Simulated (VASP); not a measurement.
# Settings for RbBr: self-consistent run

RbBr, molecule in box, 2 atoms in the cell. AM05; PAW potentials Br, Rb_sv (PBE set). VASP 6.6.1.

Wanted: energy within 1 meV/atom.

What the run is for: comparing ways to reach the ground state; Accuracy asked: standard.

POSCAR:
```
RbBr
1.0
    9.0000000000      0.0000000000      0.0000000000
    0.0000000000      9.0000000000      0.0000000000
    0.0000000000      0.0000000000     12.0000000000
Br Rb
1 1
Direct
    0.5014444400      0.5023333300      0.3801356700
    0.5014444400      0.5023333300      0.6255310000
```

## Way to the ground state (with a PBE run first, the time holds both)

| Way to the ground state (with a PBE run first, the time holds both) | Energy less reference (meV/atom) | Time (s) |
|---|---|---|
| plain run (ALGO Normal) | crashed | 191 |
| PBE orbitals, then all bands at once (ALGO All, ISEARCH 1) | 0.0 | 175 |
| PBE orbitals, then ALGO Normal | crashed | 174 |
| ALGO Fast | no result | 316 |
| all bands at once from scratch | 0.0 | 104 |
| PBE orbitals, then damped steps (TIME 0.2) | 0.0 | 211 |
| PBE orbitals, then damped steps (TIME 0.5) | 0.0 | 169 |
| linear mixing | crashed | 189 |
| slow linear mixing | crashed | 179 |
| more empty bands | crashed | 113 |

Chosen: all bands at once from scratch, the fastest of those that stay within half of the tolerance.

VASP's message at the runs that stop: EDDAV: Call to ZHEGV failed. Returncode = 14 2 16.

VASP's message at the runs that stop: ERROR FEXCP: supplied Exchange-correletion table is too small, maximal index : 4058.

## The input

INCAR:
```
SYSTEM = RbBr
  GGA = AM
  ISMEAR = 0
  SIGMA = 0.03
  LWAVE = .FALSE.
  LCHARG = .FALSE.
  ISIF = 0
  NELM = 100
  ALGO = All
  PREC = Accurate
  LASPH = .TRUE.
  LREAL = .FALSE.
  EDIFF = 1E-6
  GGA_COMPAT = .FALSE.
  ENCUT = 400
  EFERMI = MIDGAP
  NELMDL = -8
  ISEARCH = 1
```

KPOINTS:
```
k-points
0
Gamma
  1 1 1
```

Commands:
```
cat potpaw_PBE.64/Br/POTCAR potpaw_PBE.64/Rb_sv/POTCAR > POTCAR
mpirun -np 1 vasp_gam > vasp.out
```

The chosen input took VASP 6.6.1 104 s on 1 core (Intel Xeon Platinum 8375C @ 2.90GHz (Ice Lake)), a shared host.
